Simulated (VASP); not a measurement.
Level of theory: PBE GGA, VASP's PBE PAW potentials (set 64) (plane waves; VASP).

The input files of a VASP run:

**POSCAR**
```
SrTe
1
    0.0000000000     3.3617915911     3.3617915911
    3.3617915911     0.0000000000     3.3617915911
    3.3617915911     3.3617915911     0.0000000000
Sr Te
1 1
Direct
  0.0000000000   0.0000000000   0.0000000000
  0.4776904671   0.4776904671   0.5223095329
```

**KPOINTS**
```
Regular mesh
0
G
  6 6 6
0 0 0
```

### INCAR
```
SYSTEM = SrTe
PREC = Accurate
ENCUT = 480
EDIFF = 1E-7
NELM = 100
ALGO = Normal
LREAL = .FALSE.
LASPH = .TRUE.
ISMEAR = 0
SIGMA = 0.05
GGA = PE
LMAXMIX = 4
LWAVE = .FALSE.
LCHARG = .FALSE.
ISIF = 2
```

POTCAR, in this order: Sr_sv Te (PBE.64 set). Program: vasp_std.

The run wrote:

### OSZICAR
```
       N       E                     dE             d eps       ncg     rms          rms(c)
DAV:   1     0.694647509832E+02    0.69465E+02   -0.67100E+03   720   0.109E+03
DAV:   2    -0.391355660548E+01   -0.73378E+02   -0.69156E+02   876   0.201E+02
DAV:   3    -0.816248521037E+01   -0.42489E+01   -0.42268E+01  1040   0.441E+01
DAV:   4    -0.833878650277E+01   -0.17630E+00   -0.17610E+00  1092   0.850E+00
DAV:   5    -0.834157339657E+01   -0.27869E-02   -0.27866E-02   992   0.104E+00    0.146E+01
DAV:   6    -0.823617391213E+01    0.10540E+00   -0.21035E-01   900   0.267E+00    0.881E+00
DAV:   7    -0.824065218177E+01   -0.44783E-02   -0.23192E-01   988   0.320E+00    0.100E+00
DAV:   8    -0.824019002330E+01    0.46216E-03   -0.27005E-02   892   0.849E-01    0.287E-01
DAV:   9    -0.824044739523E+01   -0.25737E-03   -0.94321E-04   940   0.251E-01    0.968E-02
DAV:  10    -0.824066106989E+01   -0.21367E-03   -0.18184E-04   884   0.958E-02    0.191E-02
DAV:  11    -0.824068479748E+01   -0.23728E-04   -0.23934E-05   916   0.330E-02    0.283E-02
DAV:  12    -0.824068598778E+01   -0.11903E-05   -0.25319E-06   980   0.966E-03    0.227E-03
DAV:  13    -0.824068610371E+01   -0.11592E-06   -0.39343E-07   924   0.370E-03    0.110E-03
DAV:  14    -0.824068603870E+01    0.65010E-07   -0.37806E-08   668   0.135E-03
   1 F= -.82406860E+01 E0= -.82406860E+01  d E =-.652662E-19
```

### OUTCAR
```
------------------------ aborting loop because EDIFF is reached ----------------------------------------
  FORCE on cell =-STRESS in cart. coord.  units (eV):
  Direction    XX          YY          ZZ          XY          YZ          ZX
  --------------------------------------------------------------------------------------
  Total       -0.0230831     -0.0230831      0.3695421      0.0000000      0.0000000     -0.0000000
  in kB       -0.4867014     -0.4867014      7.7916997      0.0000000      0.0000000     -0.0000000
  external PRESSURE =       2.2727656 kB  Pullay stress =       0.0000000 kB
  volume of cell :       75.99
      direct lattice vectors                 reciprocal lattice vectors
     0.000000000  3.361791591  3.361791591    -0.148730219  0.148730219  0.148730219
     3.361791591  0.000000000  3.361791591     0.148730219 -0.148730219  0.148730219
     3.361791591  3.361791591  0.000000000     0.148730219  0.148730219 -0.148730219
 POSITION                                       TOTAL-FORCE (eV/Angst)
 -----------------------------------------------------------------------------------
      0.00000      0.00000      0.00000         0.000000      0.000000     -0.373458
      3.36179      3.36179      3.21179         0.000000      0.000000      0.373458
 -----------------------------------------------------------------------------------
    total drift:                                0.000000      0.000000     -0.000026
  FREE ENERGIE OF THE ION-ELECTRON SYSTEM (eV)
  ---------------------------------------------------
  free  energy   TOTEN  =        -8.2406860387 eV

  energy  without entropy=       -8.2406860387  energy(sigma->0) =       -8.24068604
```
(Selected blocks of OUTCAR.)

The compound is SrTe in the rock salt structure. This cell was strained or had an atom moved on purpose.
